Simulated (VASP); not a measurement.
# LuGaAs2 (CuAu-ordered zincblende type (invented)) (P-4m2) in VASP: a series of runs, part 2 of 2

VASP 6.6.1.

## Step 3: Single point, PBEsol

INCAR

```
ALGO = Normal
EDIFF = 1E-6
ENCUT = 520
GGA = PS
ISIF = 2
ISMEAR = 0
LASPH = True
LCHARG = False
LREAL = False
LWAVE = False
NBANDS = 32
NELM = 60
PREC = Accurate
SIGMA = 0.01
```

KPOINTS

```
k-points
0
Gamma
  8 8 6
```

POSCAR

```
LuGaAs2
1.0
    4.1550988936      0.0000000000      0.0000000000
    0.0000000000      4.1550988936      0.0000000000
    0.0000000000      0.0000000000      6.2085307493
Ga Lu As
1 1 2
Direct
    0.0000000000      0.0000000000      0.0000000000
    0.5000000000      0.5000000000      0.5000000000
    0.0000000000      0.5000000000      0.2220809554
    0.5000000000      0.0000000000      0.7779190446
```

Potentials or basis: VASP PAW PBE potentials, release 64 (Ga_d, Lu, As).

On the command line:

```sh
> cat potpaw_PBE.64/Ga_d/POTCAR potpaw_PBE.64/Lu/POTCAR potpaw_PBE.64/As/POTCAR > POTCAR
> mpirun -np 1 vasp_std > vasp.out
```

OUTCAR:

```text
EDIFF = 1E-6
   ENCUT = 520
   GGA = PS
   ISIF = 2
   ISMEAR = 0
   LASPH = True
   LREAL = False
   NELM = 60
   PREC = Accurate

 ion  position               nearest neighbor table
   1  0.000  0.000  0.000-   3 2.49   4 2.49   3 2.49   4 2.49
   2  0.500  0.500  0.500-   3 2.70   4 2.70   4 2.70   3 2.70
   3  0.000  0.500  0.222-   1 2.49   1 2.49   2 2.70   2 2.70
   4  0.500  0.000  0.778-   1 2.49   1 2.49   2 2.70   2 2.70

  LATTYP: Found a simple tetragonal cell.
 ALAT       =     4.1550988936
 C/A-ratio  =     1.4941956638

  Lattice vectors:

 A1 = (   4.1550988936,   0.0000000000,   0.0000000000)
 A2 = (   0.0000000000,   4.1550988936,   0.0000000000)
 A3 = (   0.0000000000,   0.0000000000,   6.2085307493)

Analysis of symmetry for initial positions (statically):
=====================================================================
 Subroutine PRICEL returns:
 Original cell was already a primitive cell.

 Routine SETGRP: Setting up the symmetry group for a
 simple tetragonal supercell.

 Subroutine GETGRP returns: Found  8 space group operations
 (whereof  8 operations were pure point group operations)
 out of a pool of 16 trial point group operations.

The static configuration has the point symmetry D_2d.

Analysis of symmetry for dynamics (positions and initial velocities):
=====================================================================
 Subroutine PRICEL returns:
 Original cell was already a primitive cell.

 Routine SETGRP: Setting up the symmetry group for a
 simple tetragonal supercell.

 Subroutine GETGRP returns: Found  8 space group operations
 (whereof  8 operations were pure point group operations)
 out of a pool of 16 trial point group operations.

The dynamic configuration has the point symmetry D_2d.

 Subroutine INISYM returns: Found  8 space group operations
[... 118 lines left out ...]
   IALGO  =     38    algorithm
   IMIX   =      4    mixing-type and parameters
     AMIX     =   0.40;   BMIX     =  1.00
     AMIX_MAG =   1.60;   BMIX_MAG =  1.00
  volume/ion in A,a.u.               =      26.80       180.84
  Fermi-wavevector in a.u.,A,eV,Ry     =   1.252482  2.366847 21.343601  1.568710
  Thomas-Fermi vector in A             =   2.386380
   LORBIT       =      0    0 simple, 1 ext, 2 COOP (PROOUT), +10 PAW based schemes
   GGA     = PS    functional components
   LHFCALC =     F    Hartree Fock is set to
   AEXX    =    0.0000 exact exchange contribution
   IVDW    =     0    specifies the selected vdW correction
   LEPSILON=     F    determine dielectric tensor
   LRPA    =     F    only Hartree local field effects (RPA)
 non-spin polarized calculation
 Gauss-broadening in eV      SIGMA  =   0.01
  energy-cutoff  :      520.00
  volume of cell :      107.19
 maximum number of plane-waves:      2912
 NGX is ok and might be reduce to    32
   NGX = 15   NGY = 15   NGZ = 23

 number of electron      47.9999985 magnetization

 Free energy of the ion-electron system (eV)
  ---------------------------------------------------
  ext. energy  EPLUGINS =         0.00000000
  ---------------------------------------------------
  free energy    TOTEN  =       -20.32167789 eV

  energy without entropy =      -20.32167789  energy(sigma->0) =      -20.32167789

 E-fermi :   2.2669     XC(G=0):  -9.4651

 val. band max:        2.2275403402   @ k =   0.0000   0.0000   0.5000
 cond. band min:       2.3059444163   @ k =   0.0000   0.0000   0.0000
 fundamental gap:      0.0784040761
 Fermi energy:         2.2668685255

 k-point     1 :       0.0000    0.0000    0.0000
  band No.  band energies     occupation
      1     -53.6418      2.00000
      2     -24.3711      2.00000
      3     -24.3711      2.00000
      4     -24.2607      2.00000
      5     -12.3724      2.00000
      6     -12.3237      2.00000
[... 829 lines left out ...]
     31       7.9980      0.00000
     32       8.2125      0.00000

 [... further k-points ...]

------------------------ aborting loop because EDIFF is reached ----------------------------------------

  FORCE on cell =-STRESS in cart. coord.  units (eV):
  Direction    XX          YY          ZZ          XY          YZ          ZX
  --------------------------------------------------------------------------------------
  -------------------------------------------------------------------------------------
  Total        0.1506931      0.1506931      0.1819626      0.0000000      0.0000000      0.0000000
  in kB        2.2524363      2.2524363      2.7198262      0.0000000      0.0000000      0.0000000
  external PRESSURE =       2.4082329 kB  Pullay stress =       0.0000000 kB

 VOLUME and BASIS-vectors are now :
 -----------------------------------------------------------------------------
  energy-cutoff  :      520.00
  volume of cell :      107.19
      direct lattice vectors                 reciprocal lattice vectors
     4.155098894  0.000000000  0.000000000     0.240668159  0.000000000  0.000000000
     0.000000000  4.155098894  0.000000000     0.000000000  0.240668159  0.000000000
     0.000000000  0.000000000  6.208530749     0.000000000  0.000000000  0.161068704

 POSITION                                       TOTAL-FORCE (eV/Angst)
 -----------------------------------------------------------------------------------
      0.00000      0.00000      0.00000        -0.000000     -0.000000      0.000000
      2.07755      2.07755      3.10427         0.000000      0.000000      0.000000
      0.00000      2.07755      1.37880         0.000000     -0.000000     -0.017512
      2.07755      0.00000      4.82973        -0.000000     -0.000000      0.017512
 -----------------------------------------------------------------------------------
    total drift:                                0.000000      0.000000     -0.000000

  FREE ENERGIE OF THE ION-ELECTRON SYSTEM (eV)
  ---------------------------------------------------
  free  energy   TOTEN  =       -20.3216778877 eV

  energy  without entropy=      -20.3216778877  energy(sigma->0) =      -20.32167789
```

OSZICAR:

```text
N       E                     dE             d eps       ncg     rms          rms(c)
DAV:   1     0.318776626057E+03    0.31878E+03   -0.20154E+04  5208   0.389E+03
DAV:   2     0.222977949560E+02   -0.29648E+03   -0.28136E+03  4168   0.613E+02
DAV:   3    -0.177725270904E+02   -0.40070E+02   -0.39127E+02  5216   0.135E+02
DAV:   4    -0.212166040952E+02   -0.34441E+01   -0.34159E+01  6896   0.337E+01
DAV:   5    -0.213285367284E+02   -0.11193E+00   -0.11190E+00  5192   0.454E+00    0.639E+00
DAV:   6    -0.204352957226E+02    0.89324E+00   -0.16434E+00  7112   0.247E+01    0.322E+00
DAV:   7    -0.203233439934E+02    0.11195E+00   -0.78941E-01  5248   0.449E+00    0.112E+00
DAV:   8    -0.203210455701E+02    0.22984E-02   -0.89835E-02  5768   0.380E+00    0.365E-01
DAV:   9    -0.203213469792E+02   -0.30141E-03   -0.76488E-03  5592   0.113E+00    0.144E-01
DAV:  10    -0.203215923424E+02   -0.24536E-03   -0.87751E-04  5472   0.218E-01    0.711E-02
DAV:  11    -0.203216761192E+02   -0.83777E-04   -0.16058E-04  5216   0.932E-02    0.145E-02
DAV:  12    -0.203216772263E+02   -0.11072E-05   -0.17825E-05  6088   0.516E-02    0.546E-03
DAV:  13    -0.203216778877E+02   -0.66141E-06   -0.29100E-06  4288   0.127E-02
   1 F= -.20321678E+02 E0= -.20321678E+02  d E =-.906815E-11
```

stdout:

```text
POSCAR found type information on POSCAR GaLuAs
 POSCAR found :  3 types and       4 ions
 scaLAPACK will be used
 -----------------------------------------------------------------------------
|                                                                             |
|                                                                             |
|     You enforced a specific xc type in the INCAR file but a different       |
|     I HOPE YOU KNOW WHAT YOU ARE DOING!                                     |
|                                                                             |
 -----------------------------------------------------------------------------

 LDA part: xc-table for (Slater+PW92), standard interpolation
 POSCAR, INCAR and KPOINTS ok, starting setup
 FFT: planning ... GRIDC
 FFT: planning ... GRID_SOFT
 FFT: planning ... GRID
 WAVECAR not read
 entering main loop
```

Run time: 2.8 min. Hardware: 1 thread of Intel Xeon Platinum 8259CL at 2.50GHz (Skylake/Cascade Lake), shared host; peak memory 0.38 GiB.

Results:

| Item | Value |
| --- | --- |
| Free energy | -20.3217 eV |
| Pressure | 0.2 GPa |
| Largest force | 0.018 eV/Å |
| Band gap on the k mesh | 0.08 eV (least direct gap 0.63 eV) |

Forces on the atoms (eV/Å):
```
Ga   0.000  0.000  0.000
Lu   0.000  0.000  0.000
As   0.000  0.000 -0.018
As   0.000  0.000  0.018
```

Levels at points of the mesh, in eV from the valence-band top:
```
           k point  band 21  band 22  band 23  band 24  band 25  band 26  band 27  band 28
(0.00, 0.00, 0.00)    -1.57    -0.96    -0.59    -0.59     0.08     1.34     2.91     3.82
(0.50, 0.00, 0.00)    -2.09    -1.70    -1.19    -0.43     1.97     2.34     3.11     3.23
(0.50, 0.50, 0.00)    -2.33    -1.87    -1.87    -0.45     0.18     1.68     1.68     3.94
(0.00, 0.00, 0.50)    -1.87    -1.87     0.00     0.00     1.59     2.20     2.67     2.93
(0.50, 0.00, 0.50)    -1.17    -1.09    -0.87    -0.50     0.97     2.51     3.03     4.00
(0.50, 0.50, 0.50)    -2.11    -1.91    -1.91    -1.69     1.97     1.97     2.61     4.15
```

Caveat: semilocal functionals underestimate gaps, and a narrow one can read as zero; the PAW data sets were made with another functional, which shifts forces and pressure a little; spin-orbit coupling is left out, which moves the levels of the heavy elements. A k mesh can miss the band edges.

## Step 4: Relaxation of cell and atoms, PBEsol

This run uses another cell than the first one, of 32.55 Å³/atom.

INCAR

```
PREC     = Accurate       # precision mode
ENCUT    = 600            # plane-wave cutoff, eV
EDIFF    = 1E-6           # SCF threshold, eV
ISMEAR   = 0              # smearing method
SIGMA    = 0.1            # smearing width, eV
LREAL    = F              # projectors in reciprocal space
LASPH    = T              # aspherical terms in the spheres
NELM     = 80             # most SCF steps
ALGO     = Normal         # electronic algorithm
ISIF     = 3              # what is computed and relaxed
LWAVE    = F              # write WAVECAR
LCHARG   = F              # write CHGCAR
GGA      = PS             # functional
IBRION   = 2              # ionic algorithm
NSW      = 100            # ionic steps
EDIFFG   = -0.05          # ionic threshold
```

KPOINTS

```
Automatic mesh
0
Gamma
  4 4 4
```

POSCAR

```
LuGaAs2
1.0
    4.5152300000      0.0000000000      0.0000000000
    0.0000000000      4.5152300000      0.0000000000
    0.0000000000      0.0000000000      6.3854900000
Ga Lu As
1 1 2
Direct
    0.0000000000      0.0000000000      0.0000000000
    0.5000000000      0.5000000000      0.5000000000
    0.0000000000      0.5000000000      0.2500000000
    0.5000000000      0.0000000000      0.7500000000
```

On the command line:

```sh
> cat potpaw_PBE.64/Ga_d/POTCAR potpaw_PBE.64/Lu/POTCAR potpaw_PBE.64/As/POTCAR > POTCAR
> mpirun -np 1 vasp_std > vasp.out
```

Run time: 11 min. Hardware: 1 thread of Intel Xeon Platinum 8259CL at 2.50GHz (Skylake/Cascade Lake), shared host; peak memory 0.33 GiB.

Results (log left out):

- Free energy: -20.2591 eV
- Relaxed volume: 27.02 Å³/atom
- Relaxed cell: a = 4.183 Å, b = 4.183 Å, c = 6.176 Å, α = 90.00°, β = 90.00°, γ = 90.00°
- Space group after relaxing (to 0.1 Å): P-4m2 (No. 115)
- Energy gained by relaxing: 172.6 meV/atom
- Ionic steps: 9
- Pressure after relaxing: -0.1 GPa
- Largest force after relaxing: 0.009 eV/Å
- Band gap on the k mesh: 0.08 eV (least direct gap 0.65 eV)

Forces in eV/Å, atoms in the order of the input:
```
Ga   0.000  0.000  0.000
Lu   0.000  0.000  0.000
As   0.000  0.000 -0.009
As   0.000  0.000  0.009
```

The path:
| step | energy change (eV) | largest force (eV/Å) | pressure (GPa) | volume (Å³) |
| --- | --- | --- | --- | --- |
| 1 | 0.0000 | 0.8393 | -6.07 | 130.18 |
| 2 | -0.5076 | 1.3043 | 1.36 | 108.32 |
| 3 | -0.5082 | 1.2855 | 0.67 | 109.21 |
| 4 | -0.6345 | 0.6329 | 0.57 | 108.04 |
| 5 | -0.6702 | 0.0123 | 0.73 | 107.01 |
| 6 | -0.6807 | 0.0530 | -0.54 | 109.16 |
| 7 | -0.6807 | 0.0515 | -0.51 | 109.11 |
| 8 | -0.6883 | 0.0185 | -0.30 | 108.55 |
| 9 | -0.6904 | 0.0085 | -0.12 | 108.08 |

Final structure:
```cif
data_structure
_symmetry_space_group_name_H-M 'P 1'
_symmetry_Int_Tables_number 1
_cell_length_a 4.1832
_cell_length_b 4.1832
_cell_length_c 6.1764
_cell_angle_alpha 90.000
_cell_angle_beta 90.000
_cell_angle_gamma 90.000
_cell_volume 108.08
loop_
_atom_site_label
_atom_site_type_symbol
_atom_site_fract_x
_atom_site_fract_y
_atom_site_fract_z
_atom_site_occupancy
Ga1 Ga 0.00000 0.00000 0.00000 1
Lu1 Lu 0.50000 0.50000 0.50000 1
As1 As 0.00000 0.50000 0.22232 1
As2 As 0.50000 0.00000 0.77768 1
```

Levels at points of the mesh, in eV from the valence-band top:
```csv
k point,band 20,band 21,band 22,band 23,band 24,band 25,band 26,band 27,band 28
"(0.00, 0.00, 0.00)",-1.56,-1.56,-0.90,-0.57,-0.57,0.08,1.35,2.90,3.81
"(0.50, 0.00, 0.00)",-2.73,-2.03,-1.62,-1.19,-0.43,1.94,2.39,3.15,3.25
"(0.50, 0.50, 0.00)",-2.86,-2.24,-1.80,-1.80,-0.41,0.26,1.70,1.70,3.89
"(0.00, 0.00, 0.50)",-2.19,-1.86,-1.86,0.00,0.00,1.58,2.22,2.71,3.01
"(0.50, 0.00, 0.50)",-3.68,-1.09,-1.08,-0.82,-0.51,0.96,2.52,3.10,4.02
"(0.50, 0.50, 0.50)",-3.15,-2.07,-1.85,-1.85,-1.66,2.04,2.04,2.71,4.16
```

Caveat: the volume moved by over 15 % at a fixed basis, so the end points are rough; semilocal functionals underestimate gaps, and a narrow one can read as zero; the PAW data sets were made with another functional, which shifts forces and pressure a little; spin-orbit coupling is left out, which moves the levels of the heavy elements.

## Step 5: Summary

```csv
task,cell,k mesh,cutoff (eV),smearing,gap on the mesh (eV),pressure (GPa),largest force (eV/Å)
single point,"a = 4.176, b = 4.176, c = 6.153 Å, 4 atoms, atomic positions A",4 × 4 × 4,520,gaussian 0.1 eV,0.10,0.4,0.05
single point,"a = 4.155, b = 4.155, c = 6.209 Å, 4 atoms, atomic positions B",8 × 8 × 6,520,gaussian 0.01 eV,0.08,0.2,0.02
relaxation of cell and atoms,"relaxed from a = 4.515, b = 4.515, c = 6.385 Å, 4 atoms, atomic positions C",4 × 4 × 4,600,gaussian 0.1 eV,0.08,-0.1,0.01
```

Alike in all rows: level PBEsol; potentials or basis VASP PAW PBE potentials, release 64 (Ga_d, Lu, As); no spin polarisation.

Caveats: semilocal functionals underestimate gaps, and a narrow one can read as zero; the PAW data sets were made with another functional, which shifts forces and pressure a little; spin-orbit coupling is left out, which moves the levels of the heavy elements; the volume moved by over 15 % at a fixed basis, so the end points are rough (at least some runs).

Absolute energies hang on the potentials; compare differences alone.
